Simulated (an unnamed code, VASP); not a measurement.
RbP2: VASP beside the unnamed code

```
Rb P
1.0
     4.23048    0.00000    0.00000
    -2.11524    3.66370    0.00000
     0.00000    0.00000    4.56779
Rb P
1 2
Direct
  0.00000 0.00000 0.00000
  0.33333 0.66667 0.50000
  0.66667 0.33333 0.50000
```

Alike in both runs: task relaxation of cell and atoms; functional PBE; k mesh 6 × 6 × 4; occupations gaussian, width 0.1 eV; no spin polarisation.

```csv
,VASP,unnamed code
version,VASP 6.6.1,unnamed code
potentials or method,"VASP PAW PBE potentials, release 64 (Rb_sv, P)","scalar-relativistic, plane waves, PAW"
plane-wave cutoff (eV),600,420
valence electrons in the cell,19,19
```

|  | VASP | unnamed code | unnamed code less VASP |
| --- | --- | --- | --- |
| gap on the k mesh at the Fermi level, each at its own relaxed structure (eV) | none | none | - |
| relaxed volume (Å³/atom) | 27.41 | 27.33 | -0.081 |
| relaxed cell length with the largest relative difference (Å) | 5.352 | 5.333 | -0.0190 |
| energy change over the relaxation (meV/atom) | -116 | -115 | +1.3 |

A gap of «none» marks a metal or a gap that the smearing closes.

Caveats: the volume moved by over 15 % (VASP).

How long it took:

- unnamed code: 13 s of wall time on 1 thread of an Arm Neoverse V1, started by `dft run input.yaml --threads 1 --pin off --max-ram 2560MiB --backend cpu --events-out ev --progress --plain --runs-dir out`.

Each run was timed once on a host shared with other jobs, which can slow it. The unnamed code's time covers its whole relaxation, of 8 steps. The unnamed code was a development build. These times show the scale of the cost.
